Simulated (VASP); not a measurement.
Input:

```xyz
17
Lattice="6.4206 0.0000 0.0000 3.2103 5.5604 0.0000 0.0000 0.0000 21.4108" Properties=species:S:1:pos:R:3 pbc="T T T"
Mg     0.0000     1.8535     6.8703
Mg     3.2103     1.8535     6.8703
Mg     1.6051     4.6337     6.8703
Mg     4.8154     4.6337     6.8703
Mg     0.0000     0.0000     9.4270
Mg     3.2103     0.0000     9.4270
Mg     1.6051     2.7802     9.4270
Mg     4.8154     2.7802     9.4270
Mg     0.0000     1.8535    11.9838
Mg     3.2103     1.8535    11.9838
Mg     1.6051     4.6337    11.9838
Mg     4.8154     4.6337    11.9838
Mg     0.0000     0.0000    14.5405
Mg     3.2103     0.0000    14.5405
Mg     1.6051     2.7802    14.5405
Mg     4.8154     2.7802    14.5405
Si     0.0000     0.0000    17.0138
```

Computed with PBE GGA, VASP's PBE PAW potentials (set 64) (plane waves; VASP). Numerical set-up: PREC = Normal, EDIFF = 1E-5, 400 eV cut-off, 5×5×1 Γ-centred mesh, first-order Methfessel-Paxton smearing of 0.10 eV, potentials Mg Si.

### Question
The ions are relaxed with the cell fixed and the starting symmetry kept, which holds Si on top of a Mg atom. What does this cell relax into under that constraint?

### Answer

```xyz
17
Lattice="6.4206 0.0000 0.0000 3.2103 5.5604 0.0000 0.0000 0.0000 21.4108" Properties=species:S:1:pos:R:3 pbc="T T T"
Mg     6.4206     1.8778     6.6536
Mg     3.2103     1.8535     6.6748
Mg     8.0046     4.6215     6.6536
Mg     4.8365     4.6215     6.6536
Mg     0.0000     0.0000     9.2505
Mg     3.2103     0.0150     9.3291
Mg     1.6181     2.7727     9.3291
Mg     4.8025     2.7727     9.3291
Mg     6.4206     1.9119    11.8968
Mg     3.2103     1.8535    12.4412
Mg     7.9751     4.6044    11.8968
Mg     4.8661     4.6044    11.8968
Mg     0.0000     0.0000    14.1002
Mg     6.4206     5.5515    15.1983
Mg     8.0180     2.7846    15.1983
Mg     4.8231     2.7846    15.1983
Si     0.0000     0.0000    16.5996
```

### Question
How much energy does the relaxation gain?

### Answer
The energy (σ→0) changes by -40.3 meV/atom, in 25 ionic steps.

```
step  E(σ→0) (eV)  max force (eV/Å)  pressure (GPa)  volume (Å³)
----  -----------  ----------------  --------------  -----------
1        -24.4549             0.734           -0.57       764.39
2        -24.5114             0.490           -0.63       764.39
3        -24.6282             0.770           -0.80       764.39
4        -24.6458             1.357           -1.03       764.39
5        -24.6726             1.148           -0.95       764.39
6        -24.7183             1.104           -0.97       764.39
7        -24.8406             0.948           -1.05       764.39
8        -25.0119             0.535           -1.15       764.39
9        -25.0088             0.825           -1.18       764.39
10       -25.0728             0.269           -1.20       764.39
11       -25.0899             0.196           -1.20       764.39
12       -25.0984             0.258           -1.20       764.39
13       -25.1108             0.135           -1.23       764.39
14       -25.1137             0.139           -1.26       764.39
15       -25.1195             0.100           -1.26       764.39
16       -25.1257             0.079           -1.26       764.39
17       -25.1293             0.048           -1.28       764.39
18       -25.1337             0.152           -1.32       764.39
19       -25.1357             0.092           -1.32       764.39
20       -25.1373             0.047           -1.33       764.39
21       -25.1381             0.039           -1.34       764.39
22       -25.1398             0.031           -1.36       764.39
23       -25.1389             0.073           -1.40       764.39
24       -25.1401             0.031           -1.38       764.39
25       -25.1407             0.021           -1.38       764.39
```

The cell is a thin slab with vacuum, built from Mg (hcp): (001) face, Si adsorbed on top of a Mg atom. Symmetry lets Si move only along the surface normal, so the relaxed structure needn't be a minimum against sideways shifts to another site.
